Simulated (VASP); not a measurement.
The cell holds one NiAl (CsCl type) (110) slab, with vacuum along c, ions free to move until forces fall under 0.03 eV/Å, no reconstruction beyond this cell, dipole correction on.

Given:

```
CELL_PARAMETERS angstrom
      2.89432     0.00000     0.00000
      0.00000     4.09318     0.00000
      0.00000     0.00000    25.25536
ATOMIC_POSITIONS crystal
  Al 0.50000 0.00000 0.33519
  Al 0.50000 0.50000 0.41833
  Al 0.50000 0.00000 0.50000
  Al 0.50000 0.50000 0.58167
  Al 0.50000 0.00000 0.66481
  Ni 0.00000 0.50000 0.34161
  Ni 0.00000 0.00000 0.42022
  Ni 0.00000 0.50000 0.50000
  Ni 0.00000 0.00000 0.57978
  Ni 0.00000 0.50000 0.65839
```

All values below come from PBE GGA, VASP's PBE PAW potentials (set 64) (plane waves; VASP). Run with 400 eV cut-off, 10×7×1 Γ-centred mesh, first-order Methfessel-Paxton smearing of 0.10 eV, potentials Al Ni.

```yaml
surface_energy: 1.58 J/m²
work_function: 4.76 eV
band gap (on the k-mesh): none (metal, semimetal or under 0.01 eV)
```

The cell is a thin slab with vacuum, built from NiAl (CsCl type): (110) face. The run is not spin-polarised, so no magnetic state was tried.
